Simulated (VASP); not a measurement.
# AgPbF2 (P-3m1) in VASP: further runs, part 2 of 2

VASP 6.6.1.

### Step 3. Relaxation of cell and atoms, PBE

This run uses another cell than the first one, of 10.21 Å³/atom, 0.571 times its volume.

Contents of INCAR:

```
ALGO = Normal
EDIFF = 1E-6
EDIFFG = -0.04
ENCUT = 600
GGA = PE
IBRION = 2
ISIF = 3
ISMEAR = 0
LASPH = True
LCHARG = False
LREAL = False
LWAVE = False
NELM = 100
NSW = 90
PREC = Accurate
SIGMA = 0.1
```

Contents of KPOINTS:

```
k-points
0
Gamma
  6 6 4
```

Contents of POSCAR:

```
AgPbF2
1.0
    3.0615309600      0.0000000000      0.0000000000
   -1.5307654800      2.6513635900      0.0000000000
    0.0000000000      0.0000000000      5.0295052600
Ag Pb F
1 1 2
Direct
    0.0000000000      0.0000000000      0.0000000000
    0.0000000000      0.0000000000      0.5000000000
    0.3333333300      0.6666666700      0.7831989800
    0.6666666700      0.3333333300      0.2168010200
```

Potentials or basis: VASP PAW PBE potentials, release 64 (Ag, Pb_d, F).

Run with:

```sh
cat potpaw_PBE.64/Ag/POTCAR potpaw_PBE.64/Pb_d/POTCAR potpaw_PBE.64/F/POTCAR > POTCAR
mpirun -np 1 vasp_std > vasp.out
```

OUTCAR:

```text
EDIFF = 1E-6
   EDIFFG = -0.04
   ENCUT = 600
   GGA = PE
   IBRION = 2
   ISIF = 3
   ISMEAR = 0
   LASPH = True
   LREAL = False
   NELM = 100
   NSW = 90
   PREC = Accurate

 ion  position               nearest neighbor table
   1  0.000  0.000  0.000-   3 2.08   4 2.08   4 2.08   3 2.08   4 2.08   3 2.08   2 2.51   2 2.51

   2  0.000  0.000  0.500-   3 2.27   4 2.27   4 2.27   3 2.27   4 2.27   3 2.27   1 2.51   1 2.51

   3  0.333  0.667  0.783-   1 2.08   1 2.08   1 2.08   2 2.27   2 2.27   2 2.27
   4  0.667  0.333  0.217-   1 2.08   1 2.08   1 2.08   2 2.27   2 2.27   2 2.27

  LATTYP: Found a hexagonal cell.
 ALAT       =     3.0615309600
 C/A-ratio  =     1.6428072509

  Lattice vectors:

 A1 = (   3.0615309600,   0.0000000000,   0.0000000000)
 A2 = (  -1.5307654800,   2.6513635900,   0.0000000000)
 A3 = (   0.0000000000,   0.0000000000,   5.0295052600)

Analysis of symmetry for initial positions (statically):
=====================================================================
 Subroutine PRICEL returns:
 Original cell was already a primitive cell.

 Routine SETGRP: Setting up the symmetry group for a
 hexagonal supercell.

 Subroutine GETGRP returns: Found 12 space group operations
 (whereof 12 operations were pure point group operations)
 out of a pool of 24 trial point group operations.

The static configuration has the point symmetry D_3d.
[... 153 lines left out ...]
   NGX = 13   NGY = 13   NGZ = 21

--------------------------------------- Ionic step        1  -------------------------------------------

 number of electron      38.9999989 magnetization

 Free energy of the ion-electron system (eV)
  ---------------------------------------------------
  ext. energy  EPLUGINS =         0.00000000
  ---------------------------------------------------
  free energy    TOTEN  =        -5.83164456 eV

  energy without entropy =       -5.81891759  energy(sigma->0) =       -5.82528108

 E-fermi :  13.8866     XC(G=0): -13.4183

 val. band max:       13.8785999357   @ k =   0.0000   0.1667   0.2500
 cond. band min:      13.8983902454   @ k =   0.3333   0.1667   0.0000
 fundamental gap:      0.0197903098
 Fermi energy:        13.8866132052
[... 1360 lines left out ...]
  FREE ENERGIE OF THE ION-ELECTRON SYSTEM (eV)
  ---------------------------------------------------
  free  energy   TOTEN  =       -14.1752454449 eV

  energy  without entropy=      -14.1631076786  energy(sigma->0) =      -14.16917656

[... ionic steps 4 to 8 ...]

--------------------------------------- Ionic step        9  -------------------------------------------

 number of electron      39.0000015 magnetization

------------------------ aborting loop because EDIFF is reached ----------------------------------------
[... 71 lines left out ...]
--------------------------------------- Ionic step       11  -------------------------------------------

 number of electron      39.0000013 magnetization

 Free energy of the ion-electron system (eV)
  ---------------------------------------------------
  ext. energy  EPLUGINS =         0.00000000
  ---------------------------------------------------
  free energy    TOTEN  =       -14.26842330 eV

  energy without entropy =      -14.26534124  energy(sigma->0) =      -14.26688227

 E-fermi :   5.5172     XC(G=0): -10.3528

 val. band max:        5.2944238297   @ k =  -0.1667   0.5000   0.2500
 cond. band min:       5.5260441031   @ k =   0.1667   0.0000   0.2500
 fundamental gap:      0.2316202734
 Fermi energy:         5.5171522910
[... 653 lines left out ...]
  FREE ENERGIE OF THE ION-ELECTRON SYSTEM (eV)
  ---------------------------------------------------
  free  energy   TOTEN  =       -14.2684233032 eV

  energy  without entropy=      -14.2653412383  energy(sigma->0) =      -14.26688227

 reached required accuracy - stopping structural energy minimisation
```

OSZICAR:

```text
N       E                     dE             d eps       ncg     rms          rms(c)
DAV:   1     0.475647067274E+03    0.47565E+03   -0.22972E+04  1144   0.240E+03
DAV:   2     0.276672985166E+02   -0.44798E+03   -0.43875E+03  1216   0.581E+02
DAV:   3    -0.655741712860E+01   -0.34225E+02   -0.33914E+02  1293   0.167E+02
DAV:   4    -0.748319738930E+01   -0.92578E+00   -0.90188E+00  1231   0.270E+01
[... 112 lines left out ...]
DAV:   4    -0.142684407625E+02    0.98198E-04   -0.41876E-04  1491   0.228E-01    0.530E-02
DAV:   5    -0.142684284926E+02    0.12270E-04   -0.53758E-05  1232   0.687E-02    0.139E-02
DAV:   6    -0.142684246661E+02    0.38265E-05   -0.24268E-05  1405   0.522E-02    0.649E-03
DAV:   7    -0.142684233465E+02    0.13196E-05   -0.33557E-06   790   0.226E-02    0.676E-04
DAV:   8    -0.142684233032E+02    0.43341E-07   -0.46545E-07   552   0.624E-03
  11 F= -.14268423E+02 E0= -.14266882E+02  d E =-.313459E-03
```

Run time: 2.3 min. Hardware: 1 thread of Intel Xeon Platinum 8375C at 2.90GHz (Ice Lake), shared host; peak memory 0.18 GiB.

Results:

* Free energy: -14.2684 eV
* Relaxed volume: 17.17 Å³/atom
* Relaxed cell: a = 3.499 Å, b = 3.499 Å, c = 6.479 Å, α = 90.00°, β = 90.00°, γ = 120.00°
* Space group after relaxing (to 0.05 Å): P-3m1 (No. 164)
* Energy gained by relaxing: 2109.2 meV/atom
* Ionic steps: 11
* Pressure after relaxing: 0.0 GPa
* Largest force after relaxing: 0.008 eV/Å
* Band gap on the k mesh: none (metal or under the smearing width)

Forces on the atoms (eV/Å):
```
Ag   0.000  0.000  0.000
Pb   0.000  0.000  0.000
F    0.000  0.000 -0.008
F    0.000  0.000  0.008
```

The path:
```csv
step,energy change (eV),largest force (eV/Å),pressure (GPa),volume (Å³)
1,0.0000,0.7443,147.44,40.83
2,-0.9712,0.1874,-35.39,124.93
3,-8.3436,0.0780,-4.64,73.44
4,-8.3854,0.0628,-2.24,71.45
5,-8.3960,0.0499,-0.20,69.91
6,-8.4097,0.0153,-0.21,69.73
7,-8.4350,0.0121,-0.30,69.13
8,-8.4362,0.0213,-0.38,68.88
9,-8.4365,0.0101,-0.34,68.96
10,-8.4363,0.0051,0.46,68.38
11,-8.4368,0.0080,0.01,68.69
```

Final structure:
```yaml
crystal:
  lattice:
    - [3.49870, 0.00000, 0.00000]
    - [-1.74935, 3.02996, 0.00000]
    - [0.00000, 0.00000, 6.47945]
  atoms:
    - { symbol: Ag, position: [0.00000, 0.00000, 0.00000] }
    - { symbol: Pb, position: [0.00000, 0.00000, 0.50000] }
    - { symbol: F, position: [0.33333, 0.66667, 0.78598] }
    - { symbol: F, position: [0.66667, 0.33333, 0.21402] }
```

Levels at points of the mesh, in eV from the Fermi level:
```tsv
k point	band 16	band 17	band 18	band 19	band 20	band 21	band 22	band 23
(0.00, 0.00, 0.00)	-2.97	-2.97	-1.95	-1.95	0.27	1.38	6.67	6.67
(0.50, 0.00, 0.00)	-2.61	-2.57	-1.96	-1.86	-1.08	2.66	4.28	4.28
(0.00, 0.00, 0.50)	-2.98	-2.98	-1.96	-1.96	-1.28	4.79	5.47	6.77
(0.50, 0.00, 0.50)	-2.71	-2.57	-2.49	-1.90	-0.72	2.85	4.31	4.93
```

Caveat: the k mesh is coarse (spacing up to 0.39 Å⁻¹), so the values aren't converged; the volume moved by over 15 % at a fixed basis, so the end points are rough; an odd number of electrons without spin polarisation forces a metal; a magnetic or distorted state may lie lower.

### Step 4. Single point, PBE

This run uses another cell than the first one, of 10.21 Å³/atom, 0.571 times its volume.

Contents of INCAR:

```
SYSTEM = AgPbF2
PREC = Accurate ; ENCUT = 520
EDIFF = 1E-7 ; ISMEAR = 0
SIGMA = 0.1 ; LREAL = .False.
LASPH = .True. ; NELM = 100
ALGO = Normal ; ISIF = 2
LWAVE = .False. ; LCHARG = .False.
GGA = PE ; NBANDS = 28
```

Contents of KPOINTS:

```
regular mesh
0
Gamma
  6 6 4
  0 0 0
```

POSCAR is that of step 3.

Potentials or basis: VASP PAW PBE potentials, release 64 (Ag, Pb_d, F).

Run with:

```sh
cat potpaw_PBE.64/Ag/POTCAR potpaw_PBE.64/Pb_d/POTCAR potpaw_PBE.64/F/POTCAR > POTCAR
mpirun -np 1 vasp_std > vasp.out
```

OUTCAR:

```text
SYSTEM = AgPbF2
   PREC = Accurate
   ENCUT = 520
   EDIFF = 1E-7
   ISMEAR = 0
   LREAL = .False.
   LASPH = .True.
   NELM = 100
   ISIF = 2
   GGA = PE

 ion  position               nearest neighbor table
   1  0.000  0.000  0.000-   3 2.08   4 2.08   4 2.08   3 2.08   4 2.08   3 2.08   2 2.51   2 2.51

   2  0.000  0.000  0.500-   3 2.27   4 2.27   4 2.27   3 2.27   4 2.27   3 2.27   1 2.51   1 2.51

   3  0.333  0.667  0.783-   1 2.08   1 2.08   1 2.08   2 2.27   2 2.27   2 2.27
   4  0.667  0.333  0.217-   1 2.08   1 2.08   1 2.08   2 2.27   2 2.27   2 2.27

  LATTYP: Found a hexagonal cell.
 ALAT       =     3.0615309600
 C/A-ratio  =     1.6428072509

  Lattice vectors:

 A1 = (   3.0615309600,   0.0000000000,   0.0000000000)
 A2 = (  -1.5307654800,   2.6513635900,   0.0000000000)
 A3 = (   0.0000000000,   0.0000000000,   5.0295052600)

Analysis of symmetry for initial positions (statically):
=====================================================================
 Subroutine PRICEL returns:
 Original cell was already a primitive cell.

 Routine SETGRP: Setting up the symmetry group for a
 hexagonal supercell.

 Subroutine GETGRP returns: Found 12 space group operations
 (whereof 12 operations were pure point group operations)
 out of a pool of 24 trial point group operations.

The static configuration has the point symmetry D_3d.

Analysis of symmetry for dynamics (positions and initial velocities):
=====================================================================
 Subroutine PRICEL returns:
 Original cell was already a primitive cell.

 Routine SETGRP: Setting up the symmetry group for a
 hexagonal supercell.

 Subroutine GETGRP returns: Found 12 space group operations
 (whereof 12 operations were pure point group operations)
 out of a pool of 24 trial point group operations.

[... 119 lines left out ...]
   EFERMI_NEDOS =   21; number of points for ismear=-14 and -15
   IALGO  =     38    algorithm
   IMIX   =      4    mixing-type and parameters
     AMIX     =   0.40;   BMIX     =  1.00
     AMIX_MAG =   1.60;   BMIX_MAG =  1.00
  volume/ion in A,a.u.               =      10.21        68.88
  Fermi-wavevector in a.u.,A,eV,Ry     =   1.612323  3.046848 35.369493  2.599584
  Thomas-Fermi vector in A             =   2.707571
   LORBIT       =      0    0 simple, 1 ext, 2 COOP (PROOUT), +10 PAW based schemes
   GGA     = PE    functional components
   LHFCALC =     F    Hartree Fock is set to
   AEXX    =    0.0000 exact exchange contribution
   IVDW    =     0    specifies the selected vdW correction
   LEPSILON=     F    determine dielectric tensor
   LRPA    =     F    only Hartree local field effects (RPA)
 non-spin polarized calculation
 Gauss-broadening in eV      SIGMA  =   0.10
  energy-cutoff  :      520.00
  volume of cell :       40.83
 maximum number of plane-waves:      1112
 NGX is ok and might be reduce to    24
   NGX = 11   NGY = 11   NGZ = 19

 number of electron      38.9999989 magnetization

 Free energy of the ion-electron system (eV)
  ---------------------------------------------------
  ext. energy  EPLUGINS =         0.00000000
  ---------------------------------------------------
  free energy    TOTEN  =        -5.82394119 eV

  energy without entropy =       -5.81120406  energy(sigma->0) =       -5.81757262

 E-fermi :  13.8882     XC(G=0): -13.4183

 val. band max:       13.8803007319   @ k =   0.0000   0.1667   0.2500
 cond. band min:      13.9001629114   @ k =   0.3333   0.1667   0.0000
 fundamental gap:      0.0198621795
 Fermi energy:        13.8882167099

 k-point     1 :       0.0000    0.0000    0.0000
  band No.  band energies     occupation
      1     -14.5003      2.00000
      2     -13.7132      2.00000
      3      -5.2998      2.00000
      4      -4.8335      2.00000
      5      -4.8335      2.00000
      6      -4.4558      2.00000
[... 733 lines left out ...]
     27      28.8113      0.00000
     28      28.8113      0.00000

------------------------ aborting loop because EDIFF is reached ----------------------------------------

  FORCE on cell =-STRESS in cart. coord.  units (eV):
  Direction    XX          YY          ZZ          XY          YZ          ZX
  --------------------------------------------------------------------------------------
  -------------------------------------------------------------------------------------
  Total       33.9418021     33.9418022     44.8828184      0.0000000      0.0000000      0.0000000
  in kB     1332.0246704   1332.0246746   1761.3979729      0.0000000      0.0000000      0.0000000
  external PRESSURE =    1475.1491060 kB  Pullay stress =       0.0000000 kB

 VOLUME and BASIS-vectors are now :
 -----------------------------------------------------------------------------
  energy-cutoff  :      520.00
  volume of cell :       40.83
      direct lattice vectors                 reciprocal lattice vectors
     3.061530960  0.000000000  0.000000000     0.326633966  0.188582208  0.000000000
    -1.530765480  2.651363590  0.000000000     0.000000000  0.377164416  0.000000000
     0.000000000  0.000000000  5.029505260     0.000000000  0.000000000  0.198826713

 POSITION                                       TOTAL-FORCE (eV/Angst)
 -----------------------------------------------------------------------------------
      0.00000      0.00000      0.00000         0.000000      0.000000     -0.000000
      0.00000      0.00000      2.51475         0.000000      0.000000     -0.000000
     -0.00000      1.76758      3.93910        -0.000000      0.000000      0.745380
      1.53077      0.88379      1.09040         0.000000      0.000000     -0.745380
 -----------------------------------------------------------------------------------
    total drift:                                0.000000      0.000000      0.000000

  FREE ENERGIE OF THE ION-ELECTRON SYSTEM (eV)
  ---------------------------------------------------
  free  energy   TOTEN  =        -5.8239411906 eV

  energy  without entropy=       -5.8112040570  energy(sigma->0) =       -5.81757262
```

OSZICAR:

```text
N       E                     dE             d eps       ncg     rms          rms(c)
DAV:   1     0.444480674837E+03    0.44448E+03   -0.20487E+04  1392   0.178E+03
DAV:   2     0.311411165525E+02   -0.41334E+03   -0.39408E+03  1388   0.480E+02
DAV:   3    -0.647326420531E+01   -0.37614E+02   -0.36873E+02  1540   0.151E+02
DAV:   4    -0.748045679640E+01   -0.10072E+01   -0.10023E+01  1512   0.242E+01
DAV:   5    -0.750520078587E+01   -0.24744E-01   -0.24740E-01  1692   0.396E+00    0.213E+01
DAV:   6    -0.583296658239E+01    0.16722E+01   -0.43557E+00  1840   0.267E+01    0.149E+01
DAV:   7    -0.583565898486E+01   -0.26924E-02   -0.75016E-01  1488   0.704E+00    0.784E+00
DAV:   8    -0.582815944325E+01    0.74995E-02   -0.59761E-02  1860   0.265E+00    0.502E-01
DAV:   9    -0.582392931387E+01    0.42301E-02   -0.14779E-02  1988   0.163E+00    0.134E-01
DAV:  10    -0.582397857328E+01   -0.49259E-04   -0.18613E-03  1556   0.332E-01    0.135E-01
DAV:  11    -0.582394222555E+01    0.36348E-04   -0.31901E-04  1808   0.178E-01    0.321E-02
DAV:  12    -0.582394464703E+01   -0.24215E-05   -0.38594E-05  1796   0.660E-02    0.218E-02
DAV:  13    -0.582394119916E+01    0.34479E-05   -0.95539E-06  1952   0.436E-02    0.136E-03
DAV:  14    -0.582394120807E+01   -0.89071E-08   -0.13867E-06  1488   0.937E-03    0.180E-03
DAV:  15    -0.582394119065E+01    0.17420E-07   -0.48046E-08   796   0.278E-03
   1 F= -.58239412E+01 E0= -.58175726E+01  d E =-.127371E-01
```

Wall time 26 s (1 thread of Intel Xeon Platinum 8375C at 2.90GHz (Ice Lake), shared host); peak memory 0.18 GiB.

Results:

- Free energy: -5.8239 eV
- Pressure: 147.5 GPa
- Largest force: 0.745 eV/Å
- Band gap on the k mesh: none (metal or under the smearing width)

Forces in eV/Å, atoms in the order of the input:
```
Ag   0.000  0.000  0.000
Pb   0.000  0.000  0.000
F    0.000  0.000  0.745
F    0.000  0.000 -0.745
```

Levels at points of the mesh, in eV from the Fermi level:
| k point | band 16 | band 17 | band 18 | band 19 | band 20 | band 21 | band 22 | band 23 |
| --- | --- | --- | --- | --- | --- | --- | --- | --- |
| (0.00, 0.00, 0.00) | -5.53 | -4.95 | -2.86 | -2.86 | -0.83 | 3.29 | 8.13 | 8.13 |
| (0.50, 0.00, 0.00) | -4.61 | -3.56 | -2.80 | -2.16 | -1.63 | 3.07 | 5.75 | 6.08 |
| (0.00, 0.00, 0.50) | -5.67 | -5.40 | -2.96 | -2.96 | -1.82 | 6.33 | 7.78 | 9.40 |
| (0.50, 0.00, 0.50) | -4.62 | -4.61 | -3.95 | -2.99 | -0.97 | 4.13 | 4.75 | 5.97 |

Caveat: the k mesh is coarse (spacing up to 0.39 Å⁻¹), so the values aren't converged; the pressure on the cell as given is tens of GPa; an odd number of electrons without spin polarisation forces a metal; a magnetic or distorted state may lie lower.

### Step 5. Overview

```tsv
task	cell	cutoff (eV)	mesh quality	gap on the mesh (eV)	pressure (GPa)	largest force (eV/Å)
single point	P-3m1, 17.86 Å³/atom	520	not flagged	none	-0.3	0.03
relaxation of cell and atoms	relaxed	600	coarse	none	0.0	0.01
single point	P-3m1, 10.21 Å³/atom	520	coarse	none	147.5	0.75
```

Alike in all rows: level PBE; potentials or basis VASP PAW PBE potentials, release 64 (Ag, Pb_d, F); no spin polarisation; k mesh 6 × 6 × 4; smearing gaussian 0.1 eV.

Caveats: some runs use coarse meshes; an odd number of electrons without spin polarisation forces a metal; a magnetic or distorted state may lie lower; the volume moved by over 15 % at a fixed basis, so the end points are rough (some runs); the pressure on the cell as given is tens of GPa (some runs).

Total energies depend on the potentials used, so only differences within one code and one set of settings carry meaning.
